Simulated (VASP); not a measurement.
# NaMg6As (Amm2) in VASP: single point with PBEsol

Aim: the single point of NaMg6As with PBEsol.

All numbers are computed with VASP 6.6.1; they aren't measurements. Logs are shortened: lines on timing, memory, paths and dates and some standing lists are left out, and cuts for length are marked.

## (1) The cell of the first run

It takes space group Amm2 (No. 38, orthorhombic). Conventional cell: a = 4.905 Å, b = 6.316 Å, c = 11.565 Å, α = 90.00°, β = 90.00°, γ = 90.00°. Within 3.8 Å of As (site symmetry mm2) lie 10 Mg at 2.89 to 3.71 Å and 2 Na at 3.19 Å. Mg (site symmetry mm2) has 10 Mg at 3.07 to 3.30 Å and 2 As at 3.19 Å within 4.0 Å. Within 3.8 Å of Mg (site symmetry m) lie 2 As at 2.89 to 3.71 Å and 8 Mg at 3.01 to 3.30 Å and 2 Na at 3.21 Å. Mg (site symmetry mm2) has 10 Mg at 3.07 to 3.38 Å and 2 Na at 3.17 Å within 4.0 Å. Within 4.0 Å of Mg (site symmetry m) lie 2 As at 3.00 Å and 8 Mg at 3.01 to 3.38 Å and 2 Na at 3.16 to 3.43 Å. Na (site symmetry mm2) has 10 Mg at 3.16 to 3.43 Å and 2 As at 3.19 Å within 4.2 Å.

## (2) Single point, PBEsol

Contents of INCAR:

```
SYSTEM = NaMg6As
PREC = Accurate ; ENCUT = 520
EDIFF = 1E-6 ; ISMEAR = -1
SIGMA = 0.03 ; LREAL = .FALSE.
LASPH = .TRUE. ; NELM = 60
ALGO = Normal ; ISIF = 2
LWAVE = .FALSE. ; LCHARG = .FALSE.
GGA = PS ; NBANDS = 22
```

Contents of KPOINTS:

```
Automatic mesh
0
G
  6 6 6
  0 0 0
```

Contents of POSCAR:

```
NaMg6As
1.0
    4.9049632775      0.0000000000      0.0000000000
    0.0000000000      3.1581064269      5.7823984221
    0.0000000000     -3.1581064269      5.7823984221
As Mg Na
1 6 1
Direct
    0.5000000000      0.6424014282      0.6424014282
    0.5000000000      0.1813578277      0.1813578277
    0.5000000000      0.1856918714      0.6783534831
    0.5000000000      0.6783534831      0.1856918714
    0.0000000000      0.3417133887      0.3417133887
    0.0000000000      0.3309769927      0.8341508896
    0.0000000000      0.8341508896      0.3309769927
    0.0000000000      0.8189541187      0.8189541187
```

Potentials or basis: VASP PAW PBE potentials, release 64 (As, Mg, Na_pv).

The run is started by

```sh
> cat potpaw_PBE.64/As/POTCAR potpaw_PBE.64/Mg/POTCAR potpaw_PBE.64/Na_pv/POTCAR > POTCAR
> mpirun -np 1 vasp_std > vasp.out
```

OUTCAR:

```text
SYSTEM = NaMg6As
   PREC = Accurate
   ENCUT = 520
   EDIFF = 1E-6
   ISMEAR = -1
   LREAL = .FALSE.
   LASPH = .TRUE.
   NELM = 60
   ISIF = 2
   GGA = PS

 ion  position               nearest neighbor table
   1  0.500  0.642  0.642-   3 2.89   4 2.89   6 3.00   7 3.00   6 3.00   7 3.00   2 3.19   2 3.19

   2  0.500  0.181  0.181-   5 3.07   5 3.07   7 3.13   6 3.13   6 3.13   7 3.13   1 3.19   1 3.19
                             3 3.29   4 3.29   4 3.30   3 3.30
   3  0.500  0.186  0.678-   1 2.89   6 3.01   6 3.01   5 3.09   5 3.09   4 3.11   4 3.20   8 3.21
                             8 3.21   2 3.29   2 3.30
   4  0.500  0.678  0.186-   1 2.89   7 3.01   7 3.01   5 3.09   5 3.09   3 3.11   3 3.20   8 3.21
                             8 3.21   2 3.29   2 3.30
   5  0.000  0.342  0.342-   2 3.07   2 3.07   4 3.09   3 3.09   3 3.09   4 3.09   8 3.17   8 3.17
                             7 3.21   6 3.21   6 3.38   7 3.38
   6  0.000  0.331  0.834-   1 3.00   1 3.00   3 3.01   3 3.01   2 3.13   2 3.13   7 3.14   8 3.16
                             7 3.18   5 3.21   5 3.38
   7  0.000  0.834  0.331-   1 3.00   1 3.00   4 3.01   4 3.01   2 3.13   2 3.13   6 3.14   8 3.16
                             6 3.18   5 3.21   5 3.38
   8  0.000  0.819  0.819-   6 3.16   7 3.16   5 3.17   5 3.17   3 3.21   4 3.21   3 3.21   4 3.21

  LATTYP: Found a base centered orthorhombic cell.
 ALAT       =     6.3162128538
 B/A-ratio  =     1.8309700942
 C/A-ratio  =     0.7765671283

  Lattice vectors:

 A1 = (   0.0000000000,   3.1581064269,  -5.7823984221)
 A2 = (   0.0000000000,   3.1581064269,   5.7823984221)
 A3 = (   4.9049632775,   0.0000000000,   0.0000000000)

Analysis of symmetry for initial positions (statically):
=====================================================================
 Subroutine PRICEL returns:
 Original cell was already a primitive cell.

 Routine SETGRP: Setting up the symmetry group for a
 base centered orthorhombic supercell.

 Subroutine GETGRP returns: Found  4 space group operations
 (whereof  4 operations were pure point group operations)
 out of a pool of  8 trial point group operations.

The static configuration has the point symmetry C_2v.

Analysis of symmetry for dynamics (positions and initial velocities):
=====================================================================
 Subroutine PRICEL returns:
 Original cell was already a primitive cell.

 Routine SETGRP: Setting up the symmetry group for a
 base centered orthorhombic supercell.

 Subroutine GETGRP returns: Found  4 space group operations
 (whereof  4 operations were pure point group operations)
 out of a pool of  8 trial point group operations.

The dynamic configuration has the point symmetry C_2v.

 Subroutine INISYM returns: Found  4 space group operations
 (whereof  4 operations are pure point group operations),
 and found     1 'primitive' translations

----------------------------------------------------------------------------------------

                                     Primitive cell

  volume of cell :     179.1433

  direct lattice vectors                    reciprocal lattice vectors
     4.904963278  0.000000000  0.000000000     0.203875125  0.000000000  0.000000000
     0.000000000  3.158106427  5.782398422     0.000000000  0.158322720  0.086469310
     0.000000000 -3.158106427  5.782398422     0.000000000 -0.158322720  0.086469310

  length of vectors
     4.904963278  6.588608936  6.588608936     0.203875125  0.180396855  0.180396855

  position of ions in fractional coordinates (direct lattice)
     0.500000000  0.642401428  0.642401428
     0.500000000  0.181357828  0.181357828
     0.500000000  0.185691871  0.678353483
     0.500000000  0.678353483  0.185691871
     0.000000000  0.341713389  0.341713389
     0.000000000  0.330976993  0.834150890
     0.000000000  0.834150890  0.330976993
     0.000000000  0.818954119  0.818954119

  ion indices of the primitive-cell ions
   primitive index   ion index
                 1           1
                 2           2
                 3           3
                 4           4
                 5           5
                 6           6
                 7           7
                 8           8

----------------------------------------------------------------------------------------

 KPOINTS: Automatic mesh

Automatic generation of k-mesh.
 Grid dimensions read from file:
 generate k-points for:    6    6    6

 Generating k-lattice:

  Cartesian coordinates                     Fractional coordinates (reciprocal lattice)
     0.033979187  0.000000000  0.000000000     0.166666667  0.000000000  0.000000000
     0.000000000  0.026387120  0.014411552     0.000000000  0.166666667  0.000000000
     0.000000000 -0.026387120  0.014411552     0.000000000  0.000000000  0.166666667

  Length of vectors
     0.033979187  0.030066142  0.030066142

  Shift w.r.t. Gamma in fractional coordinates (k-lattice)
     0.000000000  0.000000000  0.000000000

 Subroutine IBZKPT returns following result:
 ===========================================

 Found     52 irreducible k-points:

 Following reciprocal coordinates:
            Coordinates               Weight
  0.000000  0.000000  0.000000      1.000000
  0.166667  0.000000  0.000000      2.000000
  0.333333  0.000000  0.000000      2.000000
  0.500000  0.000000  0.000000      1.000000
  0.000000  0.166667 -0.000000      4.000000
  0.166667  0.166667 -0.000000      8.000000
[... 16 lines left out ...]
  0.333333  0.333333  0.166667      8.000000
  0.500000  0.333333  0.166667      4.000000
 [... further k-points ...]
   k-points           NKPTS =     52   k-points in BZ     NKDIM =     52   number of bands    NBANDS=     22
   number of dos      NEDOS =    301   number of ions     NIONS =      8
   total plane-waves  NPLWV =  90000
   dimension x,y,z NGX =    36 NGY =   50 NGZ =   50
   dimension x,y,z NGXF=    72 NGYF=  100 NGZF=  100
   ions per type =               1   6   1
   NGX,Y,Z   is equivalent  to a cutoff of  12.20, 12.62, 12.62 a.u.
   NGXF,Y,Z  is equivalent  to a cutoff of  24.40, 25.23, 25.23 a.u.
 SYSTEM =  NaMg6As
   PREC   = accura    normal or accurate (medium, high low for compatibility)
   ISTART =      0    job   : 0-new  1-cont  2-samecut
   ICHARG =      2    charge: 1-file 2-atom 10-const
   ISPIN  =      1    spin polarized calculation?
   LNONCOLLINEAR =      F non collinear calculations
   LSORBIT =      F    spin-orbit coupling
   LASPH  =      T    aspherical Exc in radial PAW
   ENCUT  =  520.0 eV  38.22 Ry    6.18 a.u.   9.12 12.25 12.25*2*pi/ulx,y,z
   NELM   =     60;   NELMIN=  2; NELMDL= -5     # of ELM steps
   EDIFF  = 0.1E-05   stopping-criterion for ELM
   LREAL  =      F    real-space projection
   EDIFFG = 0.1E-04   stopping-criterion for IOM
   NSW    =      0    number of steps for IOM
   IBRION =     -1    ionic relax: 0-MD 1-quasi-New 2-CG
   NFREE  =      0    steps in history (QN), initial steepest desc. (CG)
   ISIF   =      2    stress and relaxation
   ISYM   =      2    0-nonsym 1-usesym 2-fastsym
   POTIM  = 0.5000    time-step for ionic-motion
   TEBEG  =    0.0;   TEEND  =   0.0 temperature during run
   PSTRESS=    0.0 pullay stress
   NELECT =      24.0000    total number of electrons
   NUPDOWN=      -1.0000    fix difference up-down
   EMIN   =  10.00;   EMAX   =-10.00  energy-range for DOS
   EFERMI =   0.00;   METHOD = LEGACY
   ISMEAR =    -1;   SIGMA  =   0.03  broadening in eV -4-tet -1-fermi 0-gaus
   EFERMI_NEDOS =   21; number of points for ismear=-14 and -15
   IALGO  =     38    algorithm
   IMIX   =      4    mixing-type and parameters
     AMIX     =   0.40;   BMIX     =  1.00
     AMIX_MAG =   1.60;   BMIX_MAG =  1.00
  volume/ion in A,a.u.               =      22.39       151.11
  Fermi-wavevector in a.u.,A,eV,Ry     =   0.837680  1.582987  9.547325  0.701709
  Thomas-Fermi vector in A             =   1.951610
   LORBIT       =      0    0 simple, 1 ext, 2 COOP (PROOUT), +10 PAW based schemes
   GGA     = PS    functional components
   LHFCALC =     F    Hartree Fock is set to
   AEXX    =    0.0000 exact exchange contribution
   IVDW    =     0    specifies the selected vdW correction
   LEPSILON=     F    determine dielectric tensor
   LRPA    =     F    only Hartree local field effects (RPA)
 non-spin polarized calculation
  energy-cutoff  :      520.00
  volume of cell :      179.14
 maximum number of plane-waves:      4848
   NGX = 19   NGY = 25   NGZ = 25

 number of electron      23.9999993 magnetization

 Free energy of the ion-electron system (eV)
  ---------------------------------------------------
  ext. energy  EPLUGINS =         0.00000000
  ---------------------------------------------------
  free energy    TOTEN  =       -17.21325695 eV

  energy without entropy =      -17.20702531  energy(sigma->0) =      -17.21014113

 E-fermi :   2.8930     XC(G=0):  -8.6957

 val. band max:        2.8817567019   @ k =   0.0000  -0.3333   0.1667
 cond. band min:       2.9032719708   @ k =   0.3333   0.1667   0.1667
 fundamental gap:      0.0215152688
 Fermi energy:         2.8929611566

 k-point     1 :       0.0000    0.0000    0.0000
  band No.  band energies     occupation
      1     -21.2439      2.00000
      2     -21.2359      2.00000
      3     -21.2324      2.00000
      4      -7.8938      2.00000
      5      -2.6325      2.00000
      6      -0.8712      2.00000
[... 14 lines left out ...]
     21       6.7761      0.00000
     22       7.3808      0.00000

 k-point     2 :       0.1667    0.0000    0.0000
  band No.  band energies     occupation
      1     -21.2438      2.00000
      2     -21.2359      2.00000
      3     -21.2328      2.00000
      4      -7.8443      2.00000
      5      -2.5896      2.00000
      6      -0.7598      2.00000
[... 14 lines left out ...]
     21       6.9764      0.00000
     22       8.2573      0.00000

 k-point     3 :       0.3333    0.0000    0.0000
  band No.  band energies     occupation
      1     -21.2438      2.00000
      2     -21.2358      2.00000
      3     -21.2336      2.00000
      4      -7.7385      2.00000
      5      -2.5984      2.00000
      6      -1.0545      2.00000
[... 14 lines left out ...]
     21       8.6060      0.00000
     22       9.2622      0.00000

 k-point     4 :       0.5000    0.0000    0.0000
  band No.  band energies     occupation
      1     -21.2437      2.00000
      2     -21.2357      2.00000
      3     -21.2339      2.00000
      4      -7.6818      2.00000
      5      -2.6818      2.00000
      6      -1.0799      2.00000
[... 14 lines left out ...]
     21       8.6702      0.00000
     22       9.6885      0.00000

 k-point     5 :       0.0000    0.1667   -0.0000
  band No.  band energies     occupation
      1     -21.2439      2.00000
      2     -21.2359      2.00000
      3     -21.2324      2.00000
      4      -7.8751      2.00000
      5      -2.7562      2.00000
      6      -1.1411      2.00000
[... 417 lines left out ...]
 k-point    22 :       0.1667    0.3333    0.1667
  band No.  band energies     occupation
      1     -21.2439      2.00000
      2     -21.2359      2.00000
      3     -21.2328      2.00000
      4      -7.8065      2.00000
      5      -2.6802      2.00000
      6      -1.5231      2.00000
[... 14 lines left out ...]
     21       7.3634      0.00000
     22       7.5598      0.00000

 k-point    23 :       0.3333    0.3333    0.1667
  band No.  band energies     occupation
      1     -21.2438      2.00000
      2     -21.2358      2.00000
      3     -21.2336      2.00000
      4      -7.7076      2.00000
      5      -2.4354      2.00000
      6      -1.4907      2.00000
[... 14 lines left out ...]
     21       7.4555      0.00000
     22       8.1937      0.00000

 k-point    24 :       0.5000    0.3333    0.1667
  band No.  band energies     occupation
      1     -21.2438      2.00000
      2     -21.2358      2.00000
      3     -21.2339      2.00000
      4      -7.6548      2.00000
      5      -2.3849      2.00000
      6      -1.5464      2.00000
[... 14 lines left out ...]
     21       7.8113      0.00000
     22       8.3807      0.00000

 [... further k-points ...]
[... 5 lines left out ...]
  --------------------------------------------------------------------------------------
  -------------------------------------------------------------------------------------
  Total        0.4345201     -0.2704295     -0.1685158      0.0000000      0.0000000      0.0000000
  in kB        3.8861537     -2.4186007     -1.5071301      0.0000000      0.0000000      0.0000000
  external PRESSURE =      -0.0131924 kB  Pullay stress =       0.0000000 kB

 VOLUME and BASIS-vectors are now :
 -----------------------------------------------------------------------------
  energy-cutoff  :      520.00
  volume of cell :      179.14
      direct lattice vectors                 reciprocal lattice vectors
     4.904963278  0.000000000  0.000000000     0.203875125  0.000000000  0.000000000
     0.000000000  3.158106427  5.782398422     0.000000000  0.158322720  0.086469310
     0.000000000 -3.158106427  5.782398422     0.000000000 -0.158322720  0.086469310

 POSITION                                       TOTAL-FORCE (eV/Angst)
 -----------------------------------------------------------------------------------
      2.45248      0.00000      7.42924         0.000000      0.000000      0.028379
      2.45248      0.00000      2.09737         0.000000      0.000000      0.028412
      2.45248     -1.55588      4.99625         0.000000      0.009117     -0.023518
      2.45248      1.55588      4.99625         0.000000     -0.009117     -0.023518
      0.00000      0.00000      3.95185         0.000000      0.000000     -0.030931
      0.00000     -1.58908      6.73723         0.000000     -0.001527      0.010814
      0.00000      1.58908      6.73723         0.000000      0.001527      0.010814
      0.00000      0.00000      9.47104         0.000000      0.000000     -0.000455
 -----------------------------------------------------------------------------------
    total drift:                               -0.000000     -0.000000     -0.000070

  FREE ENERGIE OF THE ION-ELECTRON SYSTEM (eV)
  ---------------------------------------------------
  free  energy   TOTEN  =       -17.2132569538 eV

  energy  without entropy=      -17.2070253051  energy(sigma->0) =      -17.21014113
```

Run time: 2.6 min. Hardware: 1 thread of Intel Xeon Platinum 8259CL at 2.50GHz (Skylake/Cascade Lake), shared host; peak memory 0.41 GiB.

What came out:

```yaml
Free_energy: -17.2133 eV
Pressure: 0.0 GPa
Largest_force: 0.031 eV/Å
Band_gap_on_the_k_mesh: zero (band 12 reaches 3.15 eV, above the bottom of band 13 at 2.44 eV)
```

Forces on the atoms (eV/Å):
```
As   0.000  0.000  0.028
Mg   0.000  0.000  0.028
Mg   0.000  0.009 -0.024
Mg   0.000 -0.009 -0.024
Mg   0.000  0.000 -0.031
Mg   0.000 -0.002  0.011
Mg   0.000  0.002  0.011
Na   0.000  0.000  0.000
```

Caveat: the PAW data sets were made with another functional, which shifts forces and pressure a little.
